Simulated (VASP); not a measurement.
OSZICAR of a VASP run on Cd32Te31:

OSZICAR:
```
       N       E                     dE             d eps       ncg     rms          rms(c)
DAV:   1    -0.140772206609E+03   -0.14077E+03   -0.61379E-05  1488   0.140E-02    0.121E-02
RMM:   2    -0.140772200847E+03    0.57626E-05   -0.11497E-05  1375   0.611E-03    0.581E-03
RMM:   3    -0.140772200214E+03    0.63281E-06   -0.33035E-06  1112   0.254E-03    0.309E-03
RMM:   4    -0.140772200187E+03    0.26739E-07   -0.50599E-07   885   0.103E-03
   1 F= -.14077220E+03 E0= -.14075300E+03  d E =-.384082E-01  mag=     2.0000
```

Question: Which electronic solver shows in the log?

Answer: It is blocked Davidson (ALGO = Normal, or the opening steps of other solvers) and then RMM-DIIS (ALGO = Fast or VeryFast). The INCAR had ALGO = Fast.

Question: How was spin treated?

Answer: Collinear spin (ISPIN = 2): the summary line carries one mag value, 2.00 μB in the cell.

Question: Can the final energy be trusted as converged?

Answer: Self-consistency was reached. It stopped with EDIFF = 1E-6, NELM = 100 (PBE GGA, plane waves, VASP's PBE PAW potentials (set 64)). This is a single point at fixed atoms, so it says nothing on whether the geometry is relaxed. The cell is charged, with a uniform compensating background.  The supercell is sampled at Γ alone, which is coarse: total energies, pressure and levels can be off, energies of defects by several tenths of an eV.

The cell is a supercell with a defect, built from CdTe (zinc blende): vac_Te, charge -2. The total moment is imposed (NUPDOWN), so this need not be the lowest spin state.
